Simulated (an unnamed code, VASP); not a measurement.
RbGeN in VASP and in the unnamed code

File INCAR:

```
SYSTEM = RbGeN
ALGO = Fast ; EDIFF = 1E-6
ENCUT = 520 ; GGA = PE
ISIF = 2 ; ISMEAR = -1
LASPH = .True. ; LCHARG = .False.
LREAL = .False. ; LWAVE = .False.
NBANDS = 37 ; NELM = 100
PREC = Accurate ; SIGMA = 0.05
```

The input KPOINTS:

```
k-points
0
Gamma
  6 6 6
  0 0 0
```

POSCAR

```
RbGeN
1.0
   -2.4841530000      2.5348500000      6.3817200000
    2.4841530000     -2.5348500000      6.3817200000
    2.4841530000      2.5348500000     -6.3817200000
Rb Ge N
2 2 2
Direct
    0.5503900000      0.5503900000      0.0000000000
    0.3003900000      0.8003900000      0.5000000000
    0.0299400000      0.0299400000      0.0000000000
    0.7799400000      0.2799400000      0.5000000000
    0.1655800000      0.1655800000      0.0000000000
    0.9155800000      0.4155800000      0.5000000000
```

Contents of input.yaml:

```yaml
crystal:
  lattice:
    - [-2.484153, 2.53485, 6.38172]
    - [2.484153, -2.53485, 6.38172]
    - [2.484153, 2.53485, -6.38172]
  atoms:
    - { symbol: Rb, position: [0.55039, 0.55039, 0.0] }
    - { symbol: Rb, position: [0.30039, 0.80039, 0.5] }
    - { symbol: Ge, position: [0.02994, 0.02994, 0.0] }
    - { symbol: Ge, position: [0.77994, 0.27994, 0.5] }
    - { symbol: "N", position: [0.16558, 0.16558, 0.0] }
    - { symbol: "N", position: [0.91558, 0.41558, 0.5] }
hamiltonian:
  xc: pbe
  pseudopotentials: { kind: paw }
kpoints:
  mp_grid: { grid: [6, 6, 6] }
scf:
  occupations: { method: fermi_dirac, width: 0.05 }
output:
  forces: true
  stress: true
  eigenvalues: true
  write_density: true
  write_potential: true
  elf: true
  volumetric_format: npy
```

Change from the starting cell: strain = -0.02.

Alike in both runs: task single point; functional PBE; k mesh 6 × 6 × 6; occupations fermi-dirac, width 0.05 eV; no spin polarisation.

|  | VASP | unnamed code |
| --- | --- | --- |
| version | VASP 6.6.1 | unnamed code |
| potentials or method | VASP PAW PBE potentials, release 64 (Rb_sv, Ge_d, N) | unnamed-code PAW |
| plane-wave cutoff (eV) | 520 | 420 |
| valence electrons in the cell | 56 | 56 |

|  | VASP | unnamed code | unnamed code less VASP |
| --- | --- | --- | --- |
| gap on the k mesh at the Fermi level (eV) | 1.43 | 1.43 | +0.001 |
| least direct gap on the mesh (eV) | 1.59 | 1.59 | +0.001 |
| pressure (GPa) | 0.2 | 0.3 | +0.12 |
| largest component of the traceless stress (GPa) | 0.32 | 0.13 | -0.199 |
| rms of the force components (eV/Å) | 0.033 | 0.021 | -0.0115 |

Atom by atom the forces differ by 0.048 eV/Å (rms over components). With one functional, cell and mesh, what is left measures potentials, basis and numerics.

A k mesh can miss the band edges.

How long it took:

- unnamed code: 14 s of wall time on 2 threads of an Arm Neoverse V2, started by `dft run input.yaml --threads 2 --pin off --max-ram 5632MiB --backend cpu --events-out ev --progress --plain --runs-dir out`.

Each run was timed once on a shared host, so it is rough. A run may also have computed things that aren't shown. The unnamed code was a development build.
